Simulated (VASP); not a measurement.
Computed with PBEsol GGA, VASP's PBE PAW potentials (set 64) (plane waves; VASP).

A VASP calculation is set up with these files.

**KPOINTS**
```
Automatic mesh
0
Gamma
6 6 6
0 0 0
```

**INCAR**
```
# general
SYSTEM    =  ZnSnO3
PREC      =  Accurate
ENCUT     =  520
LREAL     =  .FALSE.
LASPH     =  .TRUE.

# electronic loop
EDIFF     =  1E-7
NELM      =  100
ALGO      =  Normal
LMAXMIX   =  4

# smearing
ISMEAR    =  0
SIGMA     =  0.01

# functional
GGA       =  PS

# ions
ISIF      =  2

# output
LWAVE     =  .FALSE.
LCHARG    =  .FALSE.

# other
LCALCPOL  =  .TRUE.
DIPOL     =  0.123 0.137 0.151
```

File POSCAR:
```
ZnSnO3
1.0
  2.6451245510   1.5271634768   4.6746036982
 -2.6451245510   1.5271634768   4.6746036982
  0.0000000000  -3.0543269538   4.6746036982
Zn Sn O
2 2 6
Cart
 -0.0000000000  -0.0000000001   3.9142743081
 -0.0000000000  -0.0000000002  10.9261798554
  0.0000000000  -0.0000000000   0.0259187712
 -0.0000000000  -0.0000000001   7.0378243185
  1.7916150515  -0.1527562622   8.0292185121
 -0.7635167313   1.6279623863   8.0292185121
 -1.0280983202  -1.4752061245   8.0292185121
 -1.6170262308   0.0519573524   5.6919166630
  0.8535094995   1.3744072147   5.6919166630
  0.7635167313  -1.4263645674   5.6919166630
```

POTCAR, in this order: Zn Sn_d O (PBE.64 set). Program: vasp_std.

The resulting files:

OSZICAR:
```
       N       E                     dE             d eps       ncg     rms          rms(c)
DAV:   1     0.121176170027E+04    0.12118E+04   -0.41635E+04  3460   0.262E+03
DAV:   2     0.181035547071E+03   -0.10307E+04   -0.99570E+03  3400   0.716E+02
DAV:   3    -0.485474023133E+02   -0.22958E+03   -0.22405E+03  3580   0.270E+02
DAV:   4    -0.663637463813E+02   -0.17816E+02   -0.17587E+02  4072   0.816E+01
DAV:   5    -0.668866144437E+02   -0.52287E+00   -0.52073E+00  3968   0.146E+01    0.198E+01
DAV:   6    -0.581817973462E+02    0.87048E+01   -0.27020E+01  6068   0.942E+01    0.100E+01
DAV:   7    -0.589539766126E+02   -0.77218E+00   -0.10038E+01  3584   0.166E+01    0.680E+00
DAV:   8    -0.589779351705E+02   -0.23959E-01   -0.29836E+00  5100   0.149E+01    0.302E+00
DAV:   9    -0.587633344377E+02    0.21460E+00   -0.77952E-01  5960   0.131E+01    0.672E-01
DAV:  10    -0.587704878795E+02   -0.71534E-02   -0.14819E-01  4188   0.268E+00    0.197E-01
DAV:  11    -0.587709788449E+02   -0.49097E-03   -0.73332E-03  4616   0.138E+00    0.164E-01
DAV:  12    -0.587706452726E+02    0.33357E-03   -0.19090E-03  4760   0.550E-01    0.361E-02
DAV:  13    -0.587706809371E+02   -0.35665E-04   -0.35314E-04  3656   0.142E-01    0.110E-02
DAV:  14    -0.587706823271E+02   -0.13900E-05   -0.25408E-05  5012   0.393E-02    0.110E-02
DAV:  15    -0.587706816547E+02    0.67241E-06   -0.92078E-06  4476   0.562E-02    0.269E-03
DAV:  16    -0.587706816955E+02   -0.40847E-07   -0.10518E-06  3796   0.146E-02    0.180E-03
DAV:  17    -0.587706816280E+02    0.67517E-07   -0.15831E-07  2316   0.896E-03
   1 F= -.58770682E+02 E0= -.58770682E+02  d E =-.360541E-34
```

OUTCAR:
```
------------------------ aborting loop because EDIFF is reached ----------------------------------------
  FORCE on cell =-STRESS in cart. coord.  units (eV):
  Direction    XX          YY          ZZ          XY          YZ          ZX
  --------------------------------------------------------------------------------------
  Total        0.3748394      0.3748395     -0.2306560     -0.0000000      0.0000000      0.0000000
  in kB        5.3006382      5.3006389     -3.2617270     -0.0000000      0.0000000      0.0000000
  external PRESSURE =       2.4465167 kB  Pullay stress =       0.0000000 kB
  volume of cell :      113.30
      direct lattice vectors                 reciprocal lattice vectors
     2.645124551  1.527163477  4.674603698     0.189027016  0.109134791  0.071307293
    -2.645124551  1.527163477  4.674603698    -0.189027016  0.109134791  0.071307293
     0.000000000 -3.054326954  4.674603698     0.000000000 -0.218269582  0.071307293
 POSITION                                       TOTAL-FORCE (eV/Angst)
 -----------------------------------------------------------------------------------
      0.00000     -0.00000      3.91427         0.000000     -0.000000      0.195848
      0.00000     -0.00000     10.92618         0.000000     -0.000000      0.195848
      0.00000     -0.00000      0.02592         0.000000      0.000000     -0.029756
      0.00000     -0.00000      7.03782         0.000000      0.000000     -0.029756
      1.79162     -0.15276      8.02922         0.009808     -0.119075     -0.055364
     -0.76352      1.62796      8.02922         0.098218      0.068032     -0.055364
     -1.02810     -1.47521      8.02922        -0.108026      0.051043     -0.055364
     -1.61703      0.05196      5.69192         0.108026      0.051043     -0.055364
      0.85351      1.37441      5.69192        -0.009808     -0.119075     -0.055364
      0.76352     -1.42636      5.69192        -0.098218      0.068032     -0.055364
 -----------------------------------------------------------------------------------
    total drift:                               -0.000000     -0.000003      0.000450
  FREE ENERGIE OF THE ION-ELECTRON SYSTEM (eV)
  ---------------------------------------------------
  free  energy   TOTEN  =       -58.7706816280 eV

  energy  without entropy=      -58.7706816280  energy(sigma->0) =      -58.77068163

            Ionic dipole moment: p[ion]=(     3.25879     5.64440    18.31575 ) |e| Angst

 Total electronic dipole moment: p[elc]=(    -0.00000    -0.00000    12.34076 ) |e| Angst
```
(Selected blocks of OUTCAR.)

The structure comes from a computed database's ZnSnO3 entry (R3c); how it stands against other phases isn't given here. It was relaxed first.
